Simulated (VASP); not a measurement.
Data:

```
CELL_PARAMETERS angstrom
      0.00000     3.01044     3.01044
      3.01044     0.00000     3.01044
      3.01044     3.01044     0.00000
ATOMIC_POSITIONS crystal
  Sn 0.00000 0.00000 0.00000
  Se 0.50000 0.50000 0.50000
```

Level of theory: G0W0 on PBE orbitals, VASP's PBE PAW potentials (set 64) (plane waves; VASP 6.6.1). Settings: PREC = Normal, 500 eV cut-off, 4×4×4 Γ-centred mesh, Gaussian smearing of 0.010 eV, potentials Sn_d_GW Se_GW.

The mesh is coarse and the basis finite, so the quasiparticle values are not converged.

NBANDS = 88, ENCUTGW = 170 eV, NOMEGA = 64. The PBE levels (eV) that the step starts from are:

```
state                           KS energy  filling
------------------------------  ---------  -------
k1 (0.00, 0.00, 0.00), band 7       -0.71        2
k1 (0.00, 0.00, 0.00), band 8        2.16        2
k1 (0.00, 0.00, 0.00), band 9        2.16        2
k1 (0.00, 0.00, 0.00), band 10       2.16        2
k1 (0.00, 0.00, 0.00), band 11       8.69        0
k1 (0.00, 0.00, 0.00), band 12       8.69        0
k1 (0.00, 0.00, 0.00), band 13       8.69        0
k1 (0.00, 0.00, 0.00), band 14      10.24        0
k2 (0.25, 0.00, 0.00), band 7       -2.36        2
k2 (0.25, 0.00, 0.00), band 8        2.24        2
k2 (0.25, 0.00, 0.00), band 9        2.24        2
k2 (0.25, 0.00, 0.00), band 10       3.37        2
k2 (0.25, 0.00, 0.00), band 11       6.51        0
k2 (0.25, 0.00, 0.00), band 12       6.82        0
k2 (0.25, 0.00, 0.00), band 13       6.82        0
k2 (0.25, 0.00, 0.00), band 14      10.52        0
k4 (0.25, 0.25, 0.00), band 7       -2.07        2
k4 (0.25, 0.25, 0.00), band 8        1.37        2
k4 (0.25, 0.25, 0.00), band 9        1.37        2
k4 (0.25, 0.25, 0.00), band 10       2.68        2
k4 (0.25, 0.25, 0.00), band 11       6.48        0
k4 (0.25, 0.25, 0.00), band 12       8.31        0
k4 (0.25, 0.25, 0.00), band 13       8.83        0
k4 (0.25, 0.25, 0.00), band 14       8.83        0
```

Question: Give the quasiparticle energies and renormalisation factors Z.

Answer: 
```tsv
state	QP energy (eV)	Z
k1 (0.00, 0.00, 0.00), band 7	-0.82	0.71
k1 (0.00, 0.00, 0.00), band 8	1.94	0.70
k1 (0.00, 0.00, 0.00), band 9	1.94	0.70
k1 (0.00, 0.00, 0.00), band 10	1.94	0.70
k1 (0.00, 0.00, 0.00), band 11	8.83	0.70
k1 (0.00, 0.00, 0.00), band 12	8.83	0.70
k1 (0.00, 0.00, 0.00), band 13	8.83	0.70
k1 (0.00, 0.00, 0.00), band 14	10.20	0.76
k2 (0.25, 0.00, 0.00), band 7	-2.55	0.68
k2 (0.25, 0.00, 0.00), band 8	2.02	0.70
k2 (0.25, 0.00, 0.00), band 9	2.02	0.70
k2 (0.25, 0.00, 0.00), band 10	3.25	0.73
k2 (0.25, 0.00, 0.00), band 11	6.60	0.74
k2 (0.25, 0.00, 0.00), band 12	6.91	0.73
k2 (0.25, 0.00, 0.00), band 13	6.91	0.73
k2 (0.25, 0.00, 0.00), band 14	10.44	0.74
k4 (0.25, 0.25, 0.00), band 7	-2.27	0.70
k4 (0.25, 0.25, 0.00), band 8	1.12	0.70
k4 (0.25, 0.25, 0.00), band 9	1.12	0.70
k4 (0.25, 0.25, 0.00), band 10	2.47	0.73
k4 (0.25, 0.25, 0.00), band 11	6.62	0.74
k4 (0.25, 0.25, 0.00), band 12	8.17	0.76
k4 (0.25, 0.25, 0.00), band 13	8.97	0.70
k4 (0.25, 0.25, 0.00), band 14	8.97	0.70
```
On the mesh the gap opens from 0.57 to 0.67 eV.

The structure comes from a computed database's SnSe entry (Fm-3m); how it stands against other phases isn't given here. The cell was not relaxed at this level. The k-mesh is coarse (spacing up to 0.45 per Å, 2π included), so the numbers may not be converged in it.
